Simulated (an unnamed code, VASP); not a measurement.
# TiO2: VASP beside the unnamed code, part 2 of 2

One calculation is typed for both programs; each brings its own data sets. How far apart do they land? The cell is taken from a series of runs on this material, whose earlier steps may have relaxed, scaled, displaced or heated it; both programs get it as it stands.

VASP 6.6.1 and the unnamed code.

So far: Set-up; VASP: single point, PBE, pair 1; the unnamed code: single point, PBE, pair 1; Side by side.

### Step 5. VASP: single point, PBE, pair 2

Level of this step: PBE, no spin polarisation; plane waves and PAW (Ti_sv, O) (VASP).

With cell and atoms fixed, the geometry can't cause a difference; cores, projectors, grids and the points listed under the comparison can.

Input file INCAR:

```
SYSTEM = TiO2
PREC = Accurate
ENCUT = 520
EDIFF = 1E-06
NELM = 120
ISMEAR = 0
SIGMA = 0.02
LREAL = .FALSE.
ALGO = Normal
GGA = PE
NBANDS = 45
LASPH = .TRUE.
LORBIT = 11
LWAVE = .FALSE.
LCHARG = .FALSE.
ISIF = 2
LDIPOL = .TRUE.
IDIPOL = 3
DIPOL = 0.5 0.5 0.652
LVHAR = .TRUE.
GGA_COMPAT = .FALSE.
EFERMI = MIDGAP
NELMDL = -8
KPAR = 2
```

Input file POSCAR:

```
TiO2
1.0
   -4.3230077900     -2.4958897113      0.0000000000
   -4.3230077900      2.4958897113      0.0000000000
    0.0000000000      0.0000000000    -28.7000000000
Ti O
3 6
Direct
    0.3333333333      0.0000000000      0.6515679443
    0.0000000000      0.6666666667      0.6672473868
    0.6666666667      0.3333333333      0.6358885018
    0.3650585950      0.6508040358      0.6123154583
    0.9841379446      0.3174703523      0.6123155343
    0.6508046113      0.0317250364      0.6123153824
    0.3016080717      0.6825292975      0.6908204302
    0.0158620554      0.3491963143      0.6908205061
    0.6825287221      0.9682749636      0.6908203543
```

Input file KPOINTS:

```
Automatic mesh
0
Gamma
6 6 1
0 0 0
```

The projector-augmented-wave data sets are Ti_sv and O (PBE family, release 64).

Launch:

```console
> mpirun -np 2 vasp_std
```

Numbers of over 12 decimals in the logs are rounded to 6 here.

What it wrote:

```text
[... set-up lines as in an earlier step ...]
 entering main loop
       N       E                     dE             d eps       ncg     rms          rms(c)
DAV:   1     0.859714596008E+03    0.85971E+03   -0.34006E+04   774   0.131E+03
DAV:   2     0.728709213223E+02   -0.78684E+03   -0.77217E+03   849   0.377E+02
DAV:   3    -0.827704918897E+02   -0.15564E+03   -0.15448E+03   839   0.170E+02
DAV:   4    -0.959227709175E+02   -0.13152E+02   -0.13117E+02  1012   0.506E+01
[...]
DAV:  28    -0.740516974098E+02   -0.69075E-05   -0.62572E-07   405   0.547E-03    0.261E-03
DAV:  29    -0.740517029792E+02   -0.55694E-05   -0.35384E-07   408   0.370E-03    0.139E-03
DAV:  30    -0.740517036094E+02   -0.63020E-06   -0.82359E-08   370   0.163E-03
   1 F= -.74051704E+02 E0= -.74051704E+02  d E =0.000000E+00
```

Hardware: 2 MPI ranks of Intel Xeon 6975P-C (Granite Rapids), shared host.

Parts of OUTCAR (step 5):

```text
  Total       19.8451341     19.8451341      9.0568172     -0.0000000      0.0000000     -0.0000000
  in kB       51.3382806     51.3382806     23.4294925     -0.0000000      0.0000000     -0.0000000
  external PRESSURE =      42.0353512 kB  Pullay stress =       0.0000000 kB

 POSITION                                       TOTAL-FORCE (eV/Angst)
 -----------------------------------------------------------------------------------
     -1.44100     -0.83196    -18.70000         0.000000      0.000000     -0.000000
     -2.88201      1.66393    -19.15000         0.000000      0.000000      4.791905
     -4.32301     -0.83196    -18.25000         0.000000      0.000000     -4.791905
     -4.39158      0.71319    -17.57345        -0.683962      4.370356      2.001266
     -5.62686     -1.66393    -17.57346        -3.442858     -2.777506      2.001266
     -2.95058     -1.54515    -17.57345         4.126820     -1.592850      2.001266
     -4.25443      0.95074    -19.82655        -4.126820     -1.592850     -2.001266
     -1.57815      0.83197    -19.82655         3.442858     -2.777506     -2.001266
     -7.13644      0.71319    -19.82654         0.683962      4.370356     -2.001266
 -----------------------------------------------------------------------------------
    total drift:                               -0.000514      0.000322     -0.000200

  FREE ENERGIE OF THE ION-ELECTRON SYSTEM (eV)
  ---------------------------------------------------
  free  energy   TOTEN  =       -74.0517036094 eV

  energy  without entropy=      -74.0517036094  energy(sigma->0) =      -74.05170361

[... 2 parts as in an earlier step ...]

[... 1 further part left out ...]
[key lines of the parts left out:]
E-fermi :  -5.2804
```

The run ends at a pressure of 4.20 GPa, with forces up to 4.9 eV/Å.

### Step 6. The unnamed code: single point, PBE, pair 2

The same cell, functional, mesh and smearing now go to the unnamed code, which takes its cutoff from its data sets.

The cell is taken from a series of runs on this material, whose earlier steps may have relaxed, scaled, displaced or heated it; both programs get it as it stands.

Input file input.yaml:

```yaml
crystal:
  lattice:
    - [-4.32300779, -2.4958897113, 0.0]
    - [-4.32300779, 2.4958897113, 0.0]
    - [0.0, 0.0, -28.7]
  atoms:
    - { symbol: Ti, position: [0.3333333333, 0.0, 0.6515679443] }
    - { symbol: Ti, position: [0.0, 0.6666666667, 0.6672473868] }
    - { symbol: Ti, position: [0.6666666667, 0.3333333333, 0.6358885018] }
    - { symbol: O, position: [0.365058595, 0.6508040358, 0.6123154583] }
    - { symbol: O, position: [-0.0158620554, 0.3174703523, 0.6123155343] }
    - { symbol: O, position: [0.6508046113, 1.0317250364, 0.6123153824] }
    - { symbol: O, position: [0.3016080717, 0.6825292975, 0.6908204302] }
    - { symbol: O, position: [0.0158620554, 0.3491963143, 0.6908205061] }
    - { symbol: O, position: [0.6825287221, 0.9682749636, 0.6908203543] }
  periodic: [true, true, false]
kpoints:
  mp_grid: { grid: [6, 6, 1] }
hamiltonian:
  xc: pbe
scf:
  occupations: { method: gaussian, width: 0.02 }
output:
  forces: true
  stress: true
  eigenvalues: true
```

Launch:

```console
> dft run input.yaml --threads 8 --pin off --max-ram 14336MiB --backend cpu --events-out ev --progress --plain --runs-dir out
```

What it wrote:

```text
[...]
Crystal: 9 atoms, lattice volume = 619.332 Å³
Basis set: ecut = 420 eV, 12149 PW (Γ), exchange–correlation on 72×72×384 points (8 copies of the dense FFT grid, shifted against one another)
Bands: 45, of which v1, the nominal top of the filled ones, is band 36 counted from 1 (35 counted from 0)
Symmetry: 6 space group operations
[...]
k-point 0: bands = [... 32 lower, -9.7189, -9.6667, -8.2951, -8.2951, -5.6648, -5.6648, -5.5313, -4.0341, ... 5 higher]
  k-point 1: bands = [... 32 lower, -9.7775, -9.5178, -8.3766, -8.2931, -6.0021, -5.7412, -5.2878, -4.1496, ... 5 higher]
  k-point 2: bands = [... 32 lower, -9.5432, -9.2197, -8.5091, -8.3326, -6.1244, -5.7338, -5.3423, -4.2896, ... 5 higher]
  k-point 6: bands = [... 32 lower, -9.9470, -8.8477, -8.8477, -8.2198, -5.9316, -5.4955, -5.4955, -4.1443, ... 5 higher]
[key lines of the parts left out:]
SCF converged after 9 iterations
Free energy (F): -10909.617592 eV
Fermi energy:    -7.172204 eV
P = ½ c Tr σ = 14.2262 N/m
```

Run time: 3.1 s. Hardware: 8 threads of Arm Neoverse V1, shared host; peak memory 1.2 GiB.

### Step 7. Differences

The two programs side by side:

```
              quantity  unnamed  VASP  difference
gap on the k mesh (eV)   2.095  2.076      +0.019
```

Forces (eV/Å; atoms numbered as in POSCAR):

```
atom         unnamed x, y, z            VASP x, y, z
 Ti1     0.000, 0.000, 0.000     0.000, 0.000, 0.000
 Ti2     0.000, 0.000, 4.624     0.000, 0.000, 4.792
 Ti3    0.000, 0.000, -4.624    0.000, 0.000, -4.792
  O4    -0.703, 4.263, 1.921    -0.684, 4.370, 2.001
  O5   -3.341, -2.741, 1.921   -3.443, -2.778, 2.001
  O6    4.044, -1.523, 1.921    4.127, -1.593, 2.001
  O7  -4.044, -1.523, -1.921  -4.127, -1.593, -2.001
  O8   3.341, -2.741, -1.921   3.443, -2.778, -2.001
  O9    0.703, 4.263, -1.921    0.684, 4.370, -2.001
```

The forces differ by 78 meV/Å r.m.s., which is 3.0 % of the r.m.s. force of 2.634 eV/Å (both taken over all components). A gap on the mesh is an upper bound, since the band edges may lie between its points. Where the cell holds vacuum, a pressure given here is an average over it and none of the material.

### Step 8. Outcome

| Quantity | Value |
| --- | --- |
| r.m.s. force difference (single point, PBE, pair 1) | 5.5 % of the r.m.s. force |
| r.m.s. force difference (single point, PBE, pair 2) | 3.0 % of the r.m.s. force |

What this shows: The r.m.s. force difference is 5.5 % of the r.m.s. force (single point, PBE, pair 1), beyond the 3 % picked in this series as the mark of a large difference. What causes the difference of the single point, PBE, pair 1 pair stays open here. How closely two codes agree says nothing of how well the functional describes the real material.

[Lines on the potential files, build, host, timing and source positions are cut from VASP's logs without a mark.]

[Logs are printed without paths, hosts, clocks, repeated set-up lines and the standing remarks that a program may print on its own settings, such as how far it seeks lower states.]

[Hosts, paths, dates, database ids (printed as entryN), source tags and the programs' standing remarks are cut or masked in the printed files.]

[VASP runs that did not converge can be left out without a line of their own.]
